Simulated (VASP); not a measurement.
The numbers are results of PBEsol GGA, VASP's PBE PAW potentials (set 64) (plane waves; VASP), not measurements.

Input for VASP

POSCAR:
```
Ag2O
1
    4.7055778966    -0.0000000000     0.0000000000
   -0.0000000000     4.7055778966    -0.0000000000
    0.0000000000    -0.0000000000     4.7055778966
Ag O
4 2
Direct
  0.7500000000   0.2500000000   0.7500000000
  0.2500000000   0.7500000000   0.7500000000
  0.7500000000   0.7500000000   0.2500000000
  0.2500000000   0.2500000000   0.2500000000
  0.0000000000   0.0000000000   0.0000000000
  0.5000000000   0.5000000000   0.5000000000
```

INCAR:
```
SYSTEM = Ag2O
PREC = Accurate
ENCUT = 520
EDIFF = 1E-6
NELM = 100
ALGO = Normal
LREAL = .FALSE.
LASPH = .TRUE.
ISMEAR = 1
SIGMA = 0.1
GGA = PS
LMAXMIX = 4
LWAVE = .FALSE.
LCHARG = .FALSE.
IBRION = 2
ISIF = 3
NSW = 60
EDIFFG = -0.02
```

File KPOINTS:
```
Automatic mesh
0
Gamma
6 6 6
0 0 0
```

POTCAR, in this order: Ag O (PBE.64 set). Program: vasp_std.

**Question.** What will the output report for the number of irreducible k-points (NKPTS), largest plane-wave count, number of space-group operations, FFT grid (NGX, NGY, NGZ)?

**Answer.** 
| Property | Value |
|---|---|
| number of irreducible k-points (NKPTS) | 20 |
| largest plane-wave count | 2832 |
| number of space-group operations | 48 |
| FFT grid (NGX, NGY, NGZ) | 36 × 36 × 36 |

The compound is Ag2O in the cuprite structure. It was relaxed first. The start is the result of an earlier pass.
